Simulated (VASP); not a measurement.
Computed with PBEsol GGA, VASP's PBE PAW potentials (set 64) (plane waves; VASP 6.6.1).

Input for VASP

KPOINTS:
```
Automatic mesh
0
Gamma
7 7 7
0 0 0
```

File POSCAR:
```
GdSi3Ir
1
   -2.1014330000     2.1014330000     4.9031820000
    2.1014330000    -2.1014330000     4.9031820000
    2.1014330000     2.1014330000    -4.9031820000
Gd Si Ir
1 3 1
Direct
  0.0006600000   0.0006600000   0.0000000000
  0.5848200000   0.5848200000   0.0000000000
  0.2349400000   0.7349400000   0.5000000000
  0.7349400000   0.2349400000   0.5000000000
  0.3461500000   0.3461500000   0.0000000000
```

**INCAR**
```
ALGO = Normal
EDIFF = 1E-6
ENCUT = 300
GGA = PS
ISIF = 2
ISMEAR = -1
ISPIN = 2
LASPH = .True.
LCHARG = .False.
LMAXMIX = 6
LORBIT = 11
LREAL = .False.
LWAVE = .False.
NELM = 100
PREC = Accurate
SIGMA = 0.1
SYSTEM = GdSi3Ir
```

POTCAR, in this order: Gd Si Ir (PBE.64 set). Program: vasp_std. The INCAR's line for the spin-polarised start is left out here.

Output

OUTCAR:
```
 ion  position               nearest neighbor table
   1  0.001  0.001  0.000-   2 3.08   2 3.08   2 3.08   2 3.08   3 3.11   4 3.11   3 3.11   4 3.11
                             5 3.34   5 3.34   5 3.34   5 3.34   4 3.35   3 3.35   3 3.35   4 3.35
   2  0.585  0.585  0.000-   5 2.34   4 2.57   3 2.57   3 2.57   4 2.57   1 3.08   1 3.08   1 3.08
                             1 3.08
   3  0.235  0.735  0.500-   5 2.37   5 2.37   2 2.57   2 2.57   4 2.97   4 2.97   4 2.97   4 2.97
                             1 3.11   1 3.11   1 3.35   1 3.35
   4  0.735  0.235  0.500-   5 2.37   5 2.37   2 2.57   2 2.57   3 2.97   3 2.97   3 2.97   3 2.97
                             1 3.11   1 3.11   1 3.35   1 3.35
   5  0.346  0.346  0.000-   2 2.34   3 2.37   4 2.37   3 2.37   4 2.37   1 3.34   1 3.34   1 3.34
                             1 3.34   1 3.39
  LATTYP: Found a body centered tetragonal cell.
 ALAT       =     4.2028660000
 C/A-ratio  =     2.3332564017
 Subroutine PRICEL returns:
 Original cell was already a primitive cell.
 Subroutine GETGRP returns: Found  8 space group operations
The static configuration has the point symmetry C_4v.
The dynamic configuration has the point symmetry C_4v.
The overall configuration has the point symmetry C_4v.
 Subroutine INISYM returns: Found  8 space group operations
 Subroutine IBZKPT returns following result:
 Found     40 irreducible k-points:

 Following reciprocal coordinates:
            Coordinates               Weight
  0.000000  0.000000  0.000000      1.000000
  0.142857  0.000000 -0.000000      8.000000
  0.285714  0.000000 -0.000000      8.000000
  0.428571  0.000000 -0.000000      8.000000
  0.142857  0.142857 -0.000000      8.000000
  0.285714  0.142857 -0.000000     16.000000
  0.428571  0.142857 -0.000000     16.000000
 -0.428571  0.142857  0.000000     16.000000
 -0.285714  0.142857  0.000000     16.000000
 -0.142857  0.142857  0.000000      4.000000
  0.285714  0.285714 -0.000000      8.000000
  0.428571  0.285714  0.000000     16.000000
 -0.428571  0.285714  0.000000     16.000000
 -0.285714  0.285714  0.000000      4.000000
...
```

### OSZICAR
```
       N       E                     dE             d eps       ncg     rms          rms(c)
DAV:   1     0.188866752016E+03    0.18887E+03   -0.10871E+04  5125   0.205E+03
DAV:   2    -0.328652996226E+01   -0.19215E+03   -0.17390E+03  4981   0.306E+02
DAV:   3    -0.388458799875E+02   -0.35559E+02   -0.33952E+02  5396   0.113E+02
DAV:   4    -0.423233155253E+02   -0.34774E+01   -0.34514E+01  7538   0.340E+01
DAV:   5    -0.424867830204E+02   -0.16347E+00   -0.16306E+00  7128   0.783E+00    0.414E+01
DAV:   6    -0.473040950700E+02   -0.48173E+01   -0.23848E+01  5789   0.966E+01    0.105E+02
DAV:   7    -0.439239317690E+02    0.33802E+01   -0.34305E+01  5907   0.758E+01    0.322E+01
DAV:   8    -0.446894041365E+02   -0.76547E+00   -0.63736E+00  5618   0.684E+01    0.561E+01
DAV:   9    -0.443359683399E+02    0.35344E+00   -0.21445E+00  6930   0.108E+01    0.240E+01
DAV:  10    -0.434118353087E+02    0.92413E+00   -0.39785E+00  5845   0.344E+01    0.123E+01
DAV:  11    -0.435311783482E+02   -0.11934E+00   -0.70562E-01  7704   0.114E+01    0.129E+01
DAV:  12    -0.435502619046E+02   -0.19084E-01   -0.14410E-01  6595   0.251E+00    0.926E+00
DAV:  13    -0.435322861099E+02    0.17976E-01   -0.34494E-02  6992   0.186E+00    0.691E+00
DAV:  14    -0.435012807275E+02    0.31005E-01   -0.12493E-02  6810   0.281E+00    0.517E+00
DAV:  15    -0.434619216701E+02    0.39359E-01   -0.31129E-02  6528   0.491E+00    0.330E+00
DAV:  16    -0.434454181918E+02    0.16503E-01   -0.24131E-02  7360   0.317E+00    0.202E+00
DAV:  17    -0.434359336935E+02    0.94845E-02   -0.13732E-02  6719   0.264E+00    0.111E+00
DAV:  18    -0.434320040448E+02    0.39296E-02   -0.10390E-02  8024   0.185E+00    0.691E-01
DAV:  19    -0.434305396873E+02    0.14644E-02   -0.50240E-03  7560   0.135E+00    0.319E-01
DAV:  20    -0.434304190655E+02    0.12062E-03   -0.30948E-03  8596   0.613E-01    0.199E-01
DAV:  21    -0.434303893017E+02    0.29764E-04   -0.72464E-04  7305   0.564E-01    0.743E-02
DAV:  22    -0.434304404914E+02   -0.51190E-04   -0.60896E-04  6702   0.231E-01    0.186E-01
DAV:  23    -0.434304498711E+02   -0.93797E-05   -0.46554E-05  7757   0.112E-01    0.133E-01
DAV:  24    -0.434304482951E+02    0.15760E-05   -0.28543E-05  6090   0.518E-02    0.861E-02
DAV:  25    -0.434304500012E+02   -0.17061E-05   -0.31633E-06  5179   0.187E-02    0.508E-02
DAV:  26    -0.434304457733E+02    0.42279E-05   -0.74507E-06  4694   0.753E-02    0.354E-02
DAV:  27    -0.434304466883E+02   -0.91495E-06   -0.12216E-06  3212   0.281E-02
   1 F= -.43430447E+02 E0= -.43400602E+02  d E =-.596899E-01  mag=     6.8554
```

File OUTCAR:
```
------------------------ aborting loop because EDIFF is reached ----------------------------------------
  FORCE on cell =-STRESS in cart. coord.  units (eV):
  Direction    XX          YY          ZZ          XY          YZ          ZX
  --------------------------------------------------------------------------------------
  Total       -1.7265826     -1.7265826     -1.8589299      0.0000000      0.0000000      0.0000000
  in kB      -31.9395531    -31.9395531    -34.3878082      0.0000000      0.0000000      0.0000000
  external PRESSURE =     -32.7556381 kB  Pullay stress =       0.0000000 kB
  volume of cell :       86.61
      direct lattice vectors                 reciprocal lattice vectors
    -2.101433000  2.101433000  4.903182000     0.000000000  0.237932877  0.101974595
     2.101433000 -2.101433000  4.903182000     0.237932877  0.000000000  0.101974595
     2.101433000  2.101433000 -4.903182000     0.237932877  0.237932877  0.000000000
 POSITION                                       TOTAL-FORCE (eV/Angst)
 -----------------------------------------------------------------------------------
      0.00000      0.00000      0.00647        -0.000000     -0.000000      0.078377
      0.00000      0.00000      5.73496        -0.000000     -0.000000     -0.085927
      2.10143      0.00000      2.30391        -0.000000      0.000000     -0.009571
      0.00000      2.10143      2.30391         0.000000     -0.000000     -0.009571
      0.00000      0.00000      3.39447         0.000000      0.000000      0.026691
 -----------------------------------------------------------------------------------
    total drift:                               -0.000002     -0.000002      0.000193
  FREE ENERGIE OF THE ION-ELECTRON SYSTEM (eV)
  ---------------------------------------------------
  free  energy   TOTEN  =       -43.4304466883 eV

  energy  without entropy=      -43.3707567588  energy(sigma->0) =      -43.40060172

 total charge

# of ion       s       p       d       f       tot
--------------------------------------------------
    1        2.014   5.571   0.512   7.073  15.171
    2        0.766   0.895   0.000   0.000   1.661
    3        0.768   0.842   0.000   0.000   1.610
    4        0.768   0.842   0.000   0.000   1.610
    5        0.732   0.794   7.264   0.000   8.789
--------------------------------------------------
tot          5.048   8.944   7.775   7.073  28.841

 magnetization (x)

# of ion       s       p       d       f       tot
--------------------------------------------------
    1       -0.005  -0.062   0.072   6.729   6.734
    2       -0.002  -0.010   0.000   0.000  -0.012
    3       -0.004  -0.010   0.000   0.000  -0.014
    4       -0.004  -0.010   0.000   0.000  -0.014
    5       -0.004  -0.011  -0.011   0.000  -0.026
--------------------------------------------------
tot         -0.018  -0.103   0.061   6.729   6.668
```
(Selected blocks of OUTCAR.)

At this cut-off the stress carries a Pulay error, which pulls relaxed volumes low. The run starts from 7 μB on Gd and zero on the other atoms. With one Gd per cell the order is ferromagnetic; antiferromagnetic orders were not tried.

The structure comes from a computed database's GdSi3Ir entry (I4mm); how it stands against other phases isn't given here. The cell was not relaxed at this level. The k-mesh is coarse (spacing up to 0.30 per Å, 2π included), so the numbers may not be converged in it.
